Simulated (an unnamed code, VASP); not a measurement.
## Cross-check of PbO between VASP and the unnamed code

Aim: how closely do two programs agree when they are given the same cell, functional and k mesh? The cell is generated by rule, not measured, and may not be a known phase. The cell is taken from a series of runs on this material, whose earlier steps may have relaxed, scaled, displaced or heated it; both programs get it as it stands.

Program: the unnamed code. Level of theory: plane waves, with VASP 6.6.1 beside it; LDA. Results are calculated unless marked as measured.

### 1. Starting point

The structure is cubic, space group Pm-3m (No. 221). The conventional cell has a = 3.124 Å, b = 3.124 Å, c = 3.124 Å, α = 90.00°, β = 90.00°, γ = 90.00°. Nearest to Pb lie 8 O at 2.71 Å. O has 8 Pb at 2.71 Å nearest. Farther neighbours and most contacts between anions are not listed.

### 2. VASP: zone-centre phonons, LDA

Second derivatives magnify differences that forces hide, and they need a tight electronic threshold.

Lines of VASP's logs that name or quote its potential files are left out.

Input file INCAR:

```
SYSTEM = PbO
PREC = Accurate
ENCUT = 600
EDIFF = 1E-08
NELM = 120
ISMEAR = 0
SIGMA = 0.01
LREAL = .FALSE.
ALGO = Normal
GGA = PW92
NBANDS = 16
LORBIT = 11
LWAVE = .FALSE.
LCHARG = .FALSE.
ISIF = 2
IBRION = 8
LASPH = .TRUE.
GGA_COMPAT = .FALSE.
KPAR = 2
```

Input file POSCAR:

```
PbO
1.0
    3.1241775346      0.0000000000      0.0000000000
    0.0000000000      3.1241775346      0.0000000000
    0.0000000000      0.0000000000      3.1241775346
Pb O
1 1
Direct
    0.0000000000      0.0000000000      0.0000000000
    0.5000000000      0.5000000000      0.5000000000
```

Input file KPOINTS:

```
Automatic mesh
0
Gamma
12 12 12
0 0 0
```

Potentials, in the order of the species: Pb_d and O (LDA family, release 64).

Command:

```
$ mpirun -np 2 vasp_std
```

Numbers of over 12 decimals in the logs are rounded to 6 here.

Log:

```text
[banner, memory and clock lines left out]
running    2 mpi-ranks, on    1 nodes
 distrk:  each k-point on    1 cores,    2 groups
 distr:  one band on    1 cores,    1 groups

 POSCAR found type information on POSCAR PbO
 POSCAR found :  2 types and       2 ions
|                                                                             |
|               ----> ADVICE to this user running VASP <----                  |
|                                                                             |
|     You enforced a specific xc type in the INCAR file but a different       |
|     [... a line on the potential file left out ...]
|     I HOPE YOU KNOW WHAT YOU ARE DOING!                                     |
|                                                                             |

 LDA part: xc-table for (Slater(with rela. corr.)+PW92), standard interpolation
 POSCAR, INCAR and KPOINTS ok, starting setup
 FFT: planning ... GRIDC
 FFT: planning ... GRID_SOFT
 FFT: planning ... GRID
 WAVECAR not read
 entering main loop
       N       E                     dE             d eps       ncg     rms          rms(c)
DAV:   1     0.176096935493E+03    0.17610E+03   -0.11556E+04  2712   0.174E+03
DAV:   2    -0.192816964649E+01   -0.17803E+03   -0.17096E+03  3088   0.412E+02
DAV:   3    -0.131201938274E+02   -0.11192E+02   -0.11143E+02  3320   0.103E+02
DAV:   4    -0.133217525993E+02   -0.20156E+00   -0.20152E+00  3272   0.145E+01
DAV:   5    -0.133288004972E+02   -0.70479E-02   -0.70478E-02  3632   0.260E+00    0.802E+00
DAV:   6    -0.116069612002E+02    0.17218E+01   -0.12139E+01  3672   0.304E+01    0.476E+00
DAV:   7    -0.113187036577E+02    0.28826E+00   -0.16365E+00  3064   0.111E+01    0.139E+00
DAV:   8    -0.113121562045E+02    0.65475E-02   -0.42781E-01  3464   0.677E+00    0.112E+00
DAV:   9    -0.112848997126E+02    0.27256E-01   -0.48237E-02  3376   0.290E+00    0.141E-01
DAV:  10    -0.112851199435E+02   -0.22023E-03   -0.44175E-03  3360   0.585E-01    0.122E-01
DAV:  11    -0.112849626199E+02    0.15732E-03   -0.18087E-03  2792   0.336E-01    0.744E-02
DAV:  12    -0.112848812585E+02    0.81361E-04   -0.18118E-04  3008   0.110E-01    0.334E-03
DAV:  13    -0.112848813149E+02   -0.56370E-07   -0.20449E-06  3632   0.121E-02    0.155E-03
DAV:  14    -0.112848812701E+02    0.44791E-07   -0.13061E-07  3592   0.334E-03    0.282E-04
DAV:  15    -0.112848812697E+02    0.43110E-09   -0.16181E-08  2728   0.137E-03
   1 F= -.11284881E+02 E0= -.11284881E+02  d E =-.477069E-07
 Linear response reoptimize wavefunctions to high precision
DAV:   1    -0.112848812697E+02   -0.16826E-10   -0.64837E-10  2408   0.229E-04
 Linear response DOF=           2
 Linear response progress:
  Degree of freedom:   1/  2
       N       E                     dE             d eps       ncg     rms          rms(c)
RMM:   1    -0.320657247434E+00   -0.32066E+00   -0.14356E-01  8358   0.563E+00
RMM:   2    -0.323525538872E+00   -0.28683E-02   -0.15486E-02  9926   0.118E+00    0.408E-02
RMM:   3    -0.323358551589E+00    0.16699E-03   -0.17756E-03 10966   0.364E-01    0.212E-02
RMM:   4    -0.322914464481E+00    0.44409E-03   -0.15132E-04 10639   0.112E-01    0.423E-03
RMM:   5    -0.322936216101E+00   -0.21752E-04   -0.19479E-05 11246   0.380E-02    0.294E-03
RMM:   6    -0.322920529022E+00    0.15687E-04   -0.33173E-06 11251   0.146E-02    0.880E-04
RMM:   7    -0.322923633252E+00   -0.31042E-05   -0.44792E-07 11313   0.508E-03    0.452E-04
RMM:   8    -0.322925236511E+00   -0.16033E-05   -0.91888E-08 11384   0.207E-03    0.118E-04
RMM:   9    -0.322925553887E+00   -0.31738E-06   -0.23637E-08 11618   0.877E-04    0.477E-05
RMM:  10    -0.322925588016E+00   -0.34130E-07   -0.75140E-09 11595   0.427E-04    0.843E-06
RMM:  11    -0.322925587670E+00    0.34668E-09   -0.36706E-09 11803   0.228E-04    0.277E-06
 first order change of Fermi-energy   0.22973E-03
 force on displaced ion       1 direction 1 :   2.348   0.000  -0.000
 Linear response progress:
  Degree of freedom:   2/  2
       N       E                     dE             d eps       ncg     rms          rms(c)
RMM:   1    -0.361283845208E+00   -0.36128E+00    0.27562E-01 12221   0.332E+00
RMM:   2    -0.355534966711E+00    0.57489E-02   -0.13130E-02 10050   0.103E+00    0.848E-02
RMM:   3    -0.356405570406E+00   -0.87060E-03   -0.16799E-03 10938   0.317E-01    0.485E-02
RMM:   4    -0.357493433837E+00   -0.10879E-02   -0.28618E-04 10627   0.117E-01    0.132E-02
RMM:   5    -0.357551556487E+00   -0.58123E-04   -0.26483E-05 11502   0.444E-02    0.283E-03
RMM:   6    -0.357510882862E+00    0.40674E-04   -0.35704E-06 10818   0.138E-02    0.125E-03
RMM:   7    -0.357499302950E+00    0.11580E-04   -0.60131E-07 11497   0.527E-03    0.456E-04
RMM:   8    -0.357501916709E+00   -0.26138E-05   -0.73273E-08 11448   0.182E-03    0.116E-04
RMM:   9    -0.357500889855E+00    0.10269E-05   -0.12488E-08 11639   0.727E-04    0.269E-05
RMM:  10    -0.357501684227E+00   -0.79437E-06   -0.48948E-09 11283   0.293E-04    0.730E-06
RMM:  11    -0.357501649461E+00    0.34766E-07   -0.40089E-09 12073   0.129E-04    0.191E-06
RMM:  12    -0.357501649629E+00   -0.16801E-09   -0.57872E-10 11869   0.683E-05    0.369E-07
 first order change of Fermi-energy   0.12809E-02
 force on displaced ion       2 direction 1 :   2.358   0.000  -0.000
 Linear response finished
```

Hardware: 2 MPI ranks of Intel Xeon Platinum 8488C (Sapphire Rapids), shared host.

Parts of OUTCAR (step 2):

```text
ion  position               nearest neighbor table
   1  0.000  0.000  0.000-   2 2.71   2 2.71   2 2.71   2 2.71   2 2.71   2 2.71   2 2.71   2 2.71

  LATTYP: Found a simple cubic cell.
 ALAT       =     3.1241775346

 Subroutine GETGRP returns: Found 48 space group operations
 (whereof 48 operations were pure point group operations)

The static configuration has the point symmetry O_h .

 Found     84 irreducible k-points:

   k-points           NKPTS =     84   k-points in BZ     NKDIM =     84   number of bands    NBANDS=     16

   dimension x,y,z NGX =    28 NGY =   28 NGZ =   28
   dimension x,y,z NGXF=    56 NGYF=   56 NGZF=   56

   ENCUT  =  600.0 eV  44.10 Ry    6.64 a.u.   6.24  6.24  6.24*2*pi/ulx,y,z

   NELECT =      20.0000    total number of electrons

 k-points in reciprocal lattice and weights: Automatic mesh
   0.00000000  0.00000000  0.00000000       0.001
   0.08333333  0.00000000  0.00000000       0.003
   0.16666667  0.00000000  0.00000000       0.003
   0.25000000  0.00000000  0.00000000       0.003
   0.33333333  0.00000000  0.00000000       0.003
   0.41666667  0.00000000  0.00000000       0.003
   0.50000000  0.00000000  0.00000000       0.002
   0.08333333  0.08333333  0.00000000       0.007
   0.16666667  0.08333333  0.00000000       0.014
[...]
0.50000000  0.50000000  0.41666667       0.003
   0.50000000  0.50000000  0.50000000       0.001

 average (electrostatic) potential at core
       1 -89.1228       2 -67.4000

  Total        0.0332348      0.0332348      0.0332348      0.0000000     -0.0000000      0.0000000
  in kB        1.7462084      1.7462084      1.7462084      0.0000000     -0.0000000      0.0000000
  external PRESSURE =       1.7462084 kB  Pullay stress =       0.0000000 kB

  energy-cutoff  :      600.00
  volume of cell :       30.49
      direct lattice vectors                 reciprocal lattice vectors
     3.124177535  0.000000000  0.000000000     0.320084243  0.000000000  0.000000000
     0.000000000  3.124177535  0.000000000     0.000000000  0.320084243  0.000000000
     0.000000000  0.000000000  3.124177535     0.000000000  0.000000000  0.320084243

 POSITION                                       TOTAL-FORCE (eV/Angst)
 -----------------------------------------------------------------------------------
      0.00000      0.00000      0.00000         0.000000      0.000000      0.000000
      1.56209      1.56209      1.56209         0.000000      0.000000      0.000000
 -----------------------------------------------------------------------------------
    total drift:                               -0.000000      0.000000      0.000000

 Eigenvectors and eigenvalues of the dynamical matrix
 ----------------------------------------------------

   1 f  =    0.003335 THz     0.020952 2PiTHz    0.111229 cm-1     0.013791 meV
             X         Y         Z           dx          dy          dz
      0.000000  0.000000  0.000000    -0.662563    0.693530   -0.092832
      1.562089  1.562089  1.562089    -0.183734    0.192322   -0.025743

   2 f  =    0.003335 THz     0.020952 2PiTHz    0.111229 cm-1     0.013791 meV
             X         Y         Z           dx          dy          dz
      0.000000  0.000000  0.000000     0.699219    0.651427   -0.123804
      1.562089  1.562089  1.562089     0.193899    0.180646   -0.034332

   3 f  =    0.003335 THz     0.020952 2PiTHz    0.111229 cm-1     0.013791 meV
             X         Y         Z           dx          dy          dz
      0.000000  0.000000  0.000000     0.026347    0.152483    0.951129
      1.562089  1.562089  1.562089     0.007306    0.042285    0.263756

   4 f/i=    6.227524 THz    39.128686 2PiTHz  207.727832 cm-1    25.754957 meV
             X         Y         Z           dx          dy          dz
      0.000000  0.000000  0.000000     0.000000    0.000000   -0.267224
      1.562089  1.562089  1.562089    -0.000000    0.000000    0.963634

   5 f/i=    6.227524 THz    39.128686 2PiTHz  207.727832 cm-1    25.754957 meV
             X         Y         Z           dx          dy          dz
      0.000000  0.000000  0.000000     0.067726   -0.258499    0.000000
      1.562089  1.562089  1.562089    -0.244228    0.932172    0.000000

   6 f/i=    6.227524 THz    39.128686 2PiTHz  207.727832 cm-1    25.754957 meV
             X         Y         Z           dx          dy          dz
      0.000000  0.000000  0.000000    -0.258499   -0.067726    0.000000
      1.562089  1.562089  1.562089     0.932172    0.244228    0.000000

 ELASTIC MODULI CONTR FROM IONIC RELAXATION (kBar)
 Direction    XX          YY          ZZ          XY          YZ          ZX
 --------------------------------------------------------------------------------
 XX           0.0000      0.0000      0.0000      0.0000      0.0000      0.0000
 YY           0.0000      0.0000      0.0000      0.0000      0.0000      0.0000
 ZZ           0.0000      0.0000      0.0000      0.0000      0.0000      0.0000
 XY           0.0000      0.0000      0.0000      0.0000      0.0000      0.0000
 YZ           0.0000      0.0000      0.0000      0.0000      0.0000      0.0000
 ZX           0.0000      0.0000      0.0000      0.0000      0.0000      0.0000
 --------------------------------------------------------------------------------
```

### 3. The unnamed code: zone-centre phonons, LDA

The unnamed code runs on its default PAW (the set named soft_2) files.

The same cell, functional (in two slightly different forms) and mesh now go to the unnamed code, which takes its cutoff from its data sets.

Input file input.yaml:

```yaml
crystal:
  lattice:
    - [3.1241775346, 0.0, 0.0]
    - [0.0, 3.1241775346, 0.0]
    - [0.0, 0.0, 3.1241775346]
  atoms:
    - { symbol: Pb, position: [0.0, 0.0, 0.0] }
    - { symbol: O, position: [0.5, 0.5, 0.5] }
kpoints:
  mp_grid: { grid: [12, 12, 12] }
hamiltonian:
  xc: lda
scf:
  occupations: { method: fixed }
output:
  eigenvalues: true
phonons:
  method: dfpt
```

Command:

```
$ dft run input.yaml --threads 4 --pin off --max-ram 7168MiB --backend cpu --events-out ev --progress --plain --runs-dir out
```

Log:

```text
Engine: dft, aarch64-unknown-linux-gnu
Pseudopotentials: kind: paw
Pseudopotential: Pb, paw, valence charge 14, recommended cutoff 420 eV (normal), Pb.paw
Pseudopotential: O, paw, valence charge 6, recommended cutoff 420 eV (normal), O.paw
Functional definition: SPW92
  exchange = slater_x
  correlation = pw_c
Crystal: 2 atoms, lattice volume = 30.493 Å³
Basis set: ecut = 420 eV, 619 PW (Γ), exchange–correlation on 48×48×48 points (8 copies of the dense FFT grid, shifted against one another)
Bands: 14, of which v1, the nominal top of the filled ones, is band 10 counted from 1 (9 counted from 0)
Symmetry: 48 space group operations
k-points: 196 of 1728 (irreducible under 8 space group operations, time reversal used)
Non-local potential: Pb, projectors of the file, l = 0: 2, l = 1: 2, l = 2: 2, l = 3: 2
Non-local potential: O, projectors of the file, l = 0: 2, l = 1: 2, l = 2: 1
PAW form: soft (Blöchl's): semilocal exchange-correlation on the pseudo side does not see the compensation charge
PAW frozen core: Pb, regenerated for the run's functional, and the local potential with it (the file was generated under x = pbe(κ = 0.804, μ = 0.219515), c = pbe(β = 0.066725))
PAW frozen core: O, regenerated for the run's functional, and the local potential with it (the file was generated under x = pbe(κ = 0.804, μ = 0.219515), c = pbe(β = 0.066725))
PAW one-centre angular grid: Pb, 590 points (default); XC on 64 Gauss nodes
PAW one-centre angular grid: O, 110 points (default); XC on 64 Gauss nodes
Initial density: superposition of atomic densities (neutral atoms: chi_scale 0, normalization atom), corrected by the library's trained network
Initial wavefunctions: pseudopotential atomic-orbital guess
Functional: x = slater, c = lda
SCF iter   1: F=—  HF=-12156.380078 eV  |F-HF|=—  |Δ(HF+E_count)|=         —  Δρ=1.33e-2  dr2=5.05e-2  ethr=1.77e-3  ⟨swp⟩=4.5  Hψ=13032  notcnv=0  defer=338
preconditioner: auto → none  [insulator: Δε(μ)=0.000 eV  Ē_g=18.000 eV  n_scr=6 (ndim 8)  ℏωp=30.1 eV  f_vac=0.000  ε∞_Penn≈3.8]
SCF iter   2: F=—  HF=-12156.380331 eV  |F-HF|=—  |Δ(HF+E_count)|=   2.53e-4  Δρ=1.43e-2  dr2=5.91e-2  ethr=2.53e-4  ⟨swp⟩=2.3  Hψ=5657  notcnv=0  defer=380
SCF iter   3: F=—  HF=-12156.367952 eV  |F-HF|=—  |Δ(HF+E_count)|=   1.24e-2  Δρ=2.07e-3  dr2=8.94e-4  ethr=2.53e-4  ⟨swp⟩=2.5  Hψ=3787  notcnv=0  defer=364
SCF iter   4: F=—  HF=-12156.367764 eV  |F-HF|=—  |Δ(HF+E_count)|=   1.88e-4  Δρ=3.37e-4  dr2=1.02e-5  ethr=4.47e-6  ⟨swp⟩=2.5  Hψ=5452  notcnv=0  defer=377
SCF iter   5: F=—  HF=-12156.367765 eV  |F-HF|=—  |Δ(HF+E_count)|=   8.52e-7  Δρ=1.07e-4  dr2=2.14e-6  ethr=5.11e-8  ⟨swp⟩=2.0  Hψ=4695  notcnv=0  defer=280
SCF iter   6: F=—  HF=-12156.367764 eV  |F-HF|=—  |Δ(HF+E_count)|=   8.21e-7  Δρ=5.09e-6  dr2=4.66e-9  ethr=1.07e-8  ⟨swp⟩=2.4  Hψ=4858  notcnv=0  defer=238
SCF iter   7: F=-12156.367764 eV  HF=-12156.367764 eV  |F-HF|=4.73e-11  |Δ(HF+E_count)|=  3.00e-10  Δρ=6.19e-7  dr2=7.45e-11  ethr=1.00e-12  ⟨swp⟩=8.2  Hψ=19561  notcnv=0
SCF 1 converged in 7 iterations: F = -12156.367764 eV  dr2 = 7.45e-11
  greatest PAW one-centre occupation: 0.982 electrons in one spin orbital (limit 2), on the Pb atom at site 0 (counted from 0), in its partial waves of l = 2
DFPT response loops at Γ: preconditioner auto → none (the input reference at scf.mixing.eps_inf says where Resta's filter doesn't serve); β = 0.50; Broyden in place of MSR1
SCF converged after 7 iterations
Free energy (F): -12156.367764 eV
Harris-Foulkes:  -12156.367764 eV  (|F-HF|=4.73e-11)
Internal energy: -12156.367764 eV  (E = F + TS)
E sigma→0 (E₀):  -12156.367764 eV
Fermi energy:    12.221643 eV
--- Per-component energies (eV) ---
  E_band       = 15.765409
  E_kinetic    = 461.272078
  E_local      = -1056.716742  (includes V_loc(G=0)·N_el)
  E_nonlocal   = 404.196988
  E_hartree    = 401.667166
  E_xc         = -293.197833
  E_vxc        = -228.573482  (∫ρ·V_xc dr)
  E_paw        = -10246.153195  (= ΣΔE_a)
  E_vpaw       = -367.750363  (= ΣTr[D̂ρ^β])
  E_aug_tail   = 0.002459  (compensation charges beyond the density's cutoff)
  E_ewald      = -1827.457893
  E_core_change = 0.019208  (= ΣΔE_core)
  E_smearing   = -0.000000  (= −TS)
  E_closure    = 0.000000  (closes the sum)
  Σ components = -12156.367764   (vs F -12156.367764, Δ=0.00e0)
--- Band table (eV; the first three rows and the last of 196) ---
  k-point 0: bands = [... 6 lower, 3.6696, 9.9713, 9.9713, 9.9713, 20.9754, 20.9754, 20.9754, 21.8757]
  k-point 1: bands = [... 6 lower, 3.5951, 9.9922, 10.0277, 10.0277, 19.6352, 20.9326, 20.9326, 21.9164]
  k-point 2: bands = [... 6 lower, 3.3906, 10.0713, 10.1847, 10.1847, 17.8543, 20.8000, 20.8000, 22.0375]
  k-point 195: bands = [... 6 lower, 8.9149, 9.5469, 9.5469, 9.5469, 12.5560, 12.5560, 12.5560, 25.6877]
--- Phonons (Γ-DFPT): 2 representative perturbations + reference, on 196 of 1728 k-points (Σ response iterations 7) ---
  k mesh reduced under 8 symmetry operations, with k and −k counted as one. Each operation leaves every solved perturbation unchanged. A smaller set is not used because it would not reduce the number of displacements times k-points to solve
  ASR residual: 4.007e-4 → 0.000e0 eV/Å²; symmetrization residual: 7.538e-8 eV/Å²
  ASR residual per site (eV/Å²): 4.01e-4 1.96e-4
  Γ frequencies (cm⁻¹): -207.93 -207.93 -207.93 0.00 0.00 0.00
  non-analytic LO–TO correction: not included (Born effective charges unavailable; polar crystals: no LO–TO splitting at Γ)
```

It took 5.2 s on 4 threads of Arm Neoverse V2, shared host; peak memory 0.54 GiB.

### 4. Side by side

Known differences besides the potentials themselves: fixed occupations in the unnamed code, narrow Gaussian smearing in VASP; the cutoff is 420 eV in the unnamed code and 600 eV in VASP; VASP's log shows a relativistic correction to its local exchange, the unnamed code's none. Total energies have different zeros and are not compared.

Both answers:

```csv
quantity,unnamed code,VASP,difference
"optical mode 1 to 3 (imaginary, printed as negative) (cm⁻¹)",-207.9,-207.7,-0.2
```

Modes are paired by rising frequency, not by their patterns, so a pair may set unlike modes beside each other; they are those without the splitting of longitudinal modes.

[end of part 1 of 2]

[Lines on the potential files, build, host, timing and source positions are cut from VASP's logs without a mark.]

[Logs are printed without paths, hosts, clocks, repeated set-up lines and the standing remarks that a program may print on its own settings, such as how far it seeks lower states.]

[Hosts, paths, dates, database ids (printed as entryN), source tags and the programs' standing remarks are cut or masked in the printed files.]

[VASP runs that did not converge can be left out without a line of their own.]
